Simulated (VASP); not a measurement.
# MnCuO2 (Crednerite): structure and properties in VASP, part 6 of 10

How well does PBEsol + U reproduce what experiment finds for MnCuO2 (Crednerite)? The cell is relaxed first, and properties follow on it. The start is a cell from a database of measured crystal structures.

VASP 6.6.1; PBEsol, DFT+U (Cu d 5 eV, Mn d 4 eV), spin-polarised from a ferromagnetic start; plane waves and PAW (Mn_pv, Cu, O).

Still holding for the runs below: The cell holds one magnetic atom, so no antiferromagnetic order fits into it.

So far, gap on the k-mesh (eV): 0.405 in steps 2, 3 and 4.

The database entry behind the starting cell differs from later determinations by our own check (a about 1 % short, old inner coordinates), so it need not match the best structure at ambient conditions.

## (6) Total and projected DOS (PBEsol + U)

A density of states needs more k-points than a total energy; ISMEAR = -5 takes tetrahedra, and LORBIT projects the states on the PAW spheres. The mesh is finer than in the run before.

Input file INCAR:

```
SYSTEM = MnCuO2
PREC = Accurate
ENCUT = 520
EDIFF = 1E-06
NELM = 100
ISMEAR = -5
SIGMA = 0.05
LREAL = .FALSE.
ALGO = Normal
GGA = PS
NBANDS = 34
ISPIN = 2
MAGMOM = 3.909 -0.005 -0.017 -0.017
LDAU = .TRUE.
LDAUTYPE = 2
LDAUL = 2 2 -1
LDAUU = 4 5 0
LDAUJ = 0 0 0
LDAUPRINT = 1
LASPH = .TRUE.
LMAXMIX = 4
LORBIT = 11
LWAVE = .FALSE.
LCHARG = .FALSE.
KPAR = 4
NEDOS = 2001
```

Input file POSCAR:

```
MnCuO2
1.0
    2.7926571158     -1.4583286311      0.0299771144
    2.7926571158      1.4583286311      0.0299771144
   -1.4439861849      0.0000000000      5.6408443961
Mn Cu O
1 1 2
Direct
    0.0000000000      0.0000000000      0.0000000000
    0.5000000000      0.5000000000      0.5000000000
    0.4021530575      0.4021530575      0.1806834249
    0.5978469425      0.5978469425      0.8193165751
```

Input file KPOINTS:

```
Automatic mesh
0
Gamma
13 13 6
0 0 0
```

PAW data sets: Mn_pv, Cu and O (PBE family, release 64).

Run with:

```bash
$ mpirun -np 4 vasp_std
```

Log:

```text
[... set-up lines as in an earlier step ...]
 entering main loop
       N       E                     dE             d eps       ncg     rms          rms(c)
DAV:   1     0.365082547491E+03    0.36508E+03   -0.17656E+04 41382   0.144E+03
DAV:   2     0.722080345407E+01   -0.35786E+03   -0.32601E+03 38922   0.374E+02
DAV:   3    -0.289050435960E+02   -0.36126E+02   -0.34838E+02 43218   0.124E+02
DAV:   4    -0.297331019485E+02   -0.82806E+00   -0.82565E+00 43622   0.195E+01
DAV:   5    -0.297502574802E+02   -0.17156E-01   -0.17153E-01 44874   0.295E+00    0.229E+01
DAV:   6    -0.258728289343E+02    0.38774E+01   -0.16765E+01 54782   0.621E+01    0.207E+01
DAV:   7    -0.257646884340E+02    0.10814E+00   -0.28549E+00 44720   0.293E+01    0.116E+01
DAV:   8    -0.257857033361E+02   -0.21015E-01   -0.45636E-01 45944   0.470E+00    0.687E+00
DAV:   9    -0.257598407969E+02    0.25863E-01   -0.57348E-02 57710   0.612E+00    0.117E+00
DAV:  10    -0.257625726883E+02   -0.27319E-02   -0.21271E-02 48090   0.305E+00    0.252E-01
DAV:  11    -0.257629483780E+02   -0.37569E-03   -0.25465E-03 54112   0.597E-01    0.126E-01
DAV:  12    -0.257629987188E+02   -0.50341E-04   -0.35925E-04 53948   0.365E-01    0.780E-02
DAV:  13    -0.257630114595E+02   -0.12741E-04   -0.95789E-05 53404   0.176E-01    0.280E-02
DAV:  14    -0.257630166264E+02   -0.51669E-05   -0.12583E-05 56132   0.645E-02    0.773E-03
DAV:  15    -0.257630168386E+02   -0.21226E-06   -0.10671E-06 28232   0.945E-03
   1 F= -.25763017E+02 E0= -.25763017E+02  d E =0.000000E+00  mag=     4.0000
```

It took 2 min on 4 MPI ranks of AMD EPYC 9R45, shared host; peak memory 2.7 GiB; 7.9 min of CPU time.

From OUTCAR (step 6):

```text
   k-points           NKPTS =    280   k-points in BZ     NKDIM =    280   number of bands    NBANDS=     34

   NELECT =      36.0000    total number of electrons

atom =   1  type =  1  l = 2

 onsite density matrix

spin component  1

spin component  2

 occupancies and eigenvectors

  o =  0.0371  v =  0.0000  0.0000  0.0000  0.0000  0.0000  0.0000  0.0000  0.9181  0.2676 -0.2922      0.0000  0.0000  0.0000  0.0000  0.0000  0.0000  0.0000  0.0000  0.0000  0.0000
  o =  0.0448  v =  0.0000  0.0000  0.0000  0.0000  0.0000 -0.7988 -0.6016  0.0000  0.0000  0.0000      0.0000  0.0000  0.0000  0.0000  0.0000  0.0000  0.0000  0.0000  0.0000  0.0000
  o =  0.0565  v =  0.0000  0.0000  0.0000  0.0000  0.0000  0.0000  0.0000 -0.3959  0.6515 -0.6471      0.0000  0.0000  0.0000  0.0000  0.0000  0.0000  0.0000  0.0000  0.0000  0.0000
  o =  0.1257  v =  0.0000  0.0000  0.0000  0.0000  0.0000  0.0000  0.0000  0.0172  0.7099  0.7041      0.0000  0.0000  0.0000  0.0000  0.0000  0.0000  0.0000  0.0000  0.0000  0.0000
  o =  0.2494  v =  0.0000  0.0000  0.0000  0.0000  0.0000 -0.6016  0.7988  0.0000  0.0000  0.0000      0.0000  0.0000  0.0000  0.0000  0.0000  0.0000  0.0000  0.0000  0.0000  0.0000
  o =  0.5147  v =  0.5862 -0.8102  0.0000  0.0000  0.0000  0.0000  0.0000  0.0000  0.0000  0.0000      0.0000  0.0000  0.0000  0.0000  0.0000  0.0000  0.0000  0.0000  0.0000  0.0000
  o =  0.9520  v =  0.0000  0.0000  0.8229  0.4826 -0.3000  0.0000  0.0000  0.0000  0.0000  0.0000      0.0000  0.0000  0.0000  0.0000  0.0000  0.0000  0.0000  0.0000  0.0000  0.0000
  o =  0.9531  v = -0.8102 -0.5862  0.0000  0.0000  0.0000  0.0000  0.0000  0.0000  0.0000  0.0000      0.0000  0.0000  0.0000  0.0000  0.0000  0.0000  0.0000  0.0000  0.0000  0.0000
  o =  0.9617  v =  0.0000  0.0000 -0.5593  0.5948 -0.5774  0.0000  0.0000  0.0000  0.0000  0.0000      0.0000  0.0000  0.0000  0.0000  0.0000  0.0000  0.0000  0.0000  0.0000  0.0000
  o =  0.9785  v =  0.0000  0.0000 -0.1002  0.6429  0.7594  0.0000  0.0000  0.0000  0.0000  0.0000      0.0000  0.0000  0.0000  0.0000  0.0000  0.0000  0.0000  0.0000  0.0000  0.0000

atom =   2  type =  2  l = 2

 onsite density matrix

spin component  1

spin component  2

 occupancies and eigenvectors

  o =  0.8699  v =  0.0000  0.0000  0.9978  0.0614  0.0267  0.0000  0.0000  0.0000  0.0000  0.0000      0.0000  0.0000  0.0000  0.0000  0.0000  0.0000  0.0000  0.0000  0.0000  0.0000
  o =  0.8703  v =  0.0000  0.0000  0.0000  0.0000  0.0000  0.0000  0.0000  0.9970  0.0757  0.0135      0.0000  0.0000  0.0000  0.0000  0.0000  0.0000  0.0000  0.0000  0.0000  0.0000
  o =  0.9505  v = -0.8078 -0.5894  0.0000  0.0000  0.0000  0.0000  0.0000  0.0000  0.0000  0.0000      0.0000  0.0000  0.0000  0.0000  0.0000  0.0000  0.0000  0.0000  0.0000  0.0000
  o =  0.9515  v =  0.0000  0.0000  0.0232  0.0571 -0.9981  0.0000  0.0000  0.0000  0.0000  0.0000      0.0000  0.0000  0.0000  0.0000  0.0000  0.0000  0.0000  0.0000  0.0000  0.0000
  o =  0.9524  v =  0.0000  0.0000  0.0000  0.0000  0.0000  0.0000  0.0000  0.0100  0.0458 -0.9989      0.0000  0.0000  0.0000  0.0000  0.0000  0.0000  0.0000  0.0000  0.0000  0.0000
  o =  0.9527  v =  0.0000  0.0000  0.0000  0.0000  0.0000 -0.9989  0.0463  0.0000  0.0000  0.0000      0.0000  0.0000  0.0000  0.0000  0.0000  0.0000  0.0000  0.0000  0.0000  0.0000
  o =  0.9549  v = -0.5894  0.8078  0.0000  0.0000  0.0000  0.0000  0.0000  0.0000  0.0000  0.0000      0.0000  0.0000  0.0000  0.0000  0.0000  0.0000  0.0000  0.0000  0.0000  0.0000
  o =  0.9636  v =  0.0000  0.0000 -0.0628  0.9965  0.0556  0.0000  0.0000  0.0000  0.0000  0.0000      0.0000  0.0000  0.0000  0.0000  0.0000  0.0000  0.0000  0.0000  0.0000  0.0000
  o =  0.9689  v =  0.0000  0.0000  0.0000  0.0000  0.0000  0.0463  0.9989  0.0000  0.0000  0.0000      0.0000  0.0000  0.0000  0.0000  0.0000  0.0000  0.0000  0.0000  0.0000  0.0000
  o =  0.9698  v =  0.0000  0.0000  0.0000  0.0000  0.0000  0.0000  0.0000 -0.0762  0.9961  0.0449      0.0000  0.0000  0.0000  0.0000  0.0000  0.0000  0.0000  0.0000  0.0000  0.0000

 E-fermi :   4.8935

 spin component 1
 k-point     1 :       0.0000    0.0000    0.0000
  band No.  band energies     occupation
    ...
     16       2.0837      1.00000
     17       2.1811      1.00000
     18       2.2832      1.00000
     19       2.3612      1.00000
     20       4.8782      1.00000
     21       6.5818      0.00000
     22       6.9991      0.00000
     23      10.9866      0.00000
     24      12.7770      0.00000
     25      17.7052      0.00000
    ...

 k-point     2 :       0.0769   -0.0000   -0.0000
  band No.  band energies     occupation
    ...
     16       2.0655      1.00000
     17       2.1197      1.00000
     18       2.2543      1.00000
     19       2.5133      1.00000
     20       4.7918      1.00000
     21       6.4216      0.00000
     22       7.1457      0.00000
     23      11.2423      0.00000
     24      12.8716      0.00000
     25      17.8236      0.00000
    ...

  Total       -0.0140179     -0.0042392      0.0061869      0.0000000      0.0000000     -0.0007048
  in kB       -0.4874772     -0.1474200      0.2151532      0.0000000      0.0000000     -0.0245092
  external PRESSURE =      -0.1399147 kB  Pullay stress =       0.0000000 kB

 POSITION                                       TOTAL-FORCE (eV/Angst)
 -----------------------------------------------------------------------------------
      0.00000      0.00000      0.00000        -0.000000     -0.000000      0.000000
      2.07066      0.00000      2.85040         0.000000      0.000000      0.000000
      1.98525      0.00000      1.04332        -0.000362      0.000000     -0.002631
      2.15608      0.00000      4.65748         0.000362      0.000000      0.002631
 -----------------------------------------------------------------------------------
    total drift:                                0.000000     -0.000000      0.000000

  FREE ENERGIE OF THE ION-ELECTRON SYSTEM (eV)
  ---------------------------------------------------
  free  energy   TOTEN  =       -25.7630168386 eV

  energy  without entropy=      -25.7630168386  energy(sigma->0) =      -25.76301684

[... 13 parts as in an earlier step ...]

[... 13 further parts left out ...]
```

Numbers from this step:

```
irreducible k-points           : 280
Fermi energy                   : 4.894 eV
pressure                       : -0.01399 GPa
conduction bottom at k         : -0.1538, 0.1538, 0.5
least direct gap at k          : 0.4615, 0.1538, 0.5
gap on the k-mesh              : 0.3609 eV
least direct gap on the k-mesh : 1.129 eV
```

The density of states has structure finer than the step of the table below, so its rows give means over 1 eV, whole bins alone (the curve runs from -12.0 to 8.35 eV). Peaks (eV: height): total up -3.3: 4.92, -3.0: 4.90, -2.7: 4.45, -2.6: 4.31; total down -3.1: 4.02, -2.0: 5.25, 3.4: 5.38, 4.1: 4.16; Cu d up -4.6: 0.604, -3.0: 3.24, -2.7: 3.44, -2.6: 3.19; Cu d down -3.1: 3.24, -2.7: 3.27, -2.3: 2.73, -2.0: 3.30; Mn d up -4.3: 1.46, -4.0: 2.08, -3.4: 1.18, 0.8: 1.20.

States under -12.0 eV and over 8.3 eV are left out. The density of states by energy, zero at the valence-band top; means over each step; 7 of 17 lines; values in states/eV/cell:

```csv
energy (eV),total up,total down,Cu d up,Cu d down,Mn d up,Mn d down,O p up
-9,0,0,0,0,0,0,0
-8,0.480,6.5e-5,0.0316,9.2e-6,0.148,0,0.156
-7,1.52,0.695,0.106,0.116,0.476,0.0292,0.505
-6,1.82,1.27,0.102,0.153,0.709,0.0703,0.606
-5,1.76,1.84,0.225,0.333,0.709,0.146,0.489
-4,2.19,2.02,0.402,0.400,1.11,0.109,0.392
-3,3.73,2.28,2.26,1.80,0.618,0.0236,0.407
-2,1.94,2.37,1.02,1.54,0.206,0.0774,0.438
-1,1.40,0.590,0.471,0.372,0.292,0.0156,0.387
0,0.215,0,0.0581,0,0.0515,0,0.0687
1,0.922,0,0.0489,0,0.466,0,0.269
2,0.0671,0.676,0.00706,0.0502,0.0251,0.375,0.0226
3,0.390,2.72,0.0758,0.0693,0.00932,2.04,0.0780
4,0.556,2.17,0.0674,0.0426,0.0181,1.53,0.104
5,0.0580,0.484,0.00292,0.0293,0.00111,0.196,0.00609
6,0.272,0.124,0.0224,0.0112,0.00399,0.00869,0.0297
7,0.465,0.429,0.0314,0.0341,0.00710,0.0233,0.0516
```

The gap on this mesh is 0.36 eV. In the top eV of the valence band the largest shares in the PAW spheres are Cu d 38 %, O p 26 % and Mn d 17 %; in the lowest eV of the conduction band, Mn d 51 %, O p 28 % and Cu d 5 %. The rest lies in smaller channels or between the spheres.

[end of part 6 of 10]

[Lines on the potential files, build, host, timing and source positions are cut from VASP's logs without a mark.]

[Logs are printed without paths, hosts, clocks, repeated set-up lines and the standing remarks that a program may print on its own settings, such as how far it seeks lower states.]

[Hosts, paths, dates, database ids (printed as entryN), source tags and the programs' standing remarks are cut or masked in the printed files.]

[A measured line is paired with the nearest computed mode of its activity, which favours agreement.]

[In band tables of VASP the shares of atoms and orbitals are scaled to a sum of 1 inside the atoms' spheres.]
